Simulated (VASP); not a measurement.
Calculation: PBE GGA, VASP's PBE PAW potentials (set 64) (plane waves; VASP).

VASP input:

KPOINTS:
```
Automatic mesh
0
Gamma
6 6 6
0 0 0
```

**INCAR**
```
! general
SYSTEM   =  Sn
PREC     =  Accurate
ENCUT    =  400   ! plane-wave cut-off (eV)
LREAL    =  .False.
LASPH    =  .True.   ! aspherical one-centre terms

! electronic loop
EDIFF    =  1E-6
NELM     =  100
ALGO     =  Normal   ! blocked Davidson
LMAXMIX  =  4

! smearing
ISMEAR   =  0
SIGMA    =  0.05   ! width (eV)

! functional
GGA      =  PE   ! PBE

! ions
ISIF     =  2   ! forces and stress, cell fixed

! output
LWAVE    =  .False.
LCHARG   =  .False.
```

### POSCAR
```
Sn
1
    0.0000000000     3.2445000000     3.2445000000
    3.2445000000     0.0000000000     3.2445000000
    3.2445000000     3.2445000000     0.0000000000
Sn
2
Direct
  0.0000000000   0.0000000000   0.0000000000
  0.2500000000   0.2500000000   0.2500000000
```

POTCAR, in this order: Sn_d (PBE.64 set). Program: vasp_std.

What will the output report for the number of irreducible k-points (NKPTS), number of bands (NBANDS), largest plane-wave count, number of space-group operations, FFT grid (NGX, NGY, NGZ)?

The number of irreducible k-points (NKPTS) is 16. The number of bands (NBANDS) comes out as 18, the largest plane-wave count comes out as 1258 and the number of space-group operations is 48. The FFT grid (NGX, NGY, NGZ) is 30 × 30 × 30.

The compound is Sn in the diamond structure, grey tin, stable below 13 °C. The cell was not relaxed at this level.
